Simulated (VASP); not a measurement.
Here is the system:

```xyz
3
Lattice="2.6898 0.0000 0.0000 -1.3449 2.3294 0.0000 0.0000 0.0000 4.3785" Properties=species:S:1:pos:R:3 pbc="T T T"
Ni     1.3449     0.7765     3.5159
Ni     0.0000     1.5530     1.1121
H      0.0000     0.0000     0.1182
```
Starting moments (μB, in the order of the record's atoms Ni Ni H): 2.0 2.0 0.0.

The numbers are results of PBEsol GGA, VASP's PBE PAW potentials (set 64) (plane waves; VASP), not measurements. Settings: 300 eV cut-off, 14×14×8 Γ-centred mesh, Gaussian smearing of 0.27 eV, potentials Ni H.

At this cut-off the stress carries a Pulay error, which pulls relaxed volumes low. Energy and stress use the plane-wave basis of the starting cell.

Problem. The ions, cell shape and volume are relaxed. Which structure does the run end with?

Solution. 
```xyz
3
Lattice="2.5113 0.0000 0.0000 -1.2556 2.1748 0.0000 0.0000 0.0000 4.1561" Properties=species:S:1:pos:R:3 pbc="T T T"
Ni     1.2556     0.7249     3.1953
Ni     0.0000     1.4499     1.1948
H      0.0000     0.0000     0.1151
```
Space group P-3m1 (164), at a tolerance of 0.03 Å. The cell ends with 0.00 μB, on the sites 0.00 0.00 0.00 μB. Smearing this wide can quench weak nickel moments, so this doesn't show that the ground state is non-magnetic.

Problem. How do energy and volume change from the first to the last step?

Solution. The energy (σ→0) changes by -203.1 meV/atom and the volume by -17.3 %, in 11 ionic steps.

The structure comes from a measured Ni2H entry of the Crystallography Open Database, whose conditions weren't checked. This run starts from a scaled cell, so the volume change isn't a difference from the measured volume. Symmetry was kept, so distortions that lower it aren't found. The run is one of a series of settings (EDIFFG = -0.01, IBRION = 2, ISIF = 3, NSW = 50 against the base run), some of them coarse on purpose.
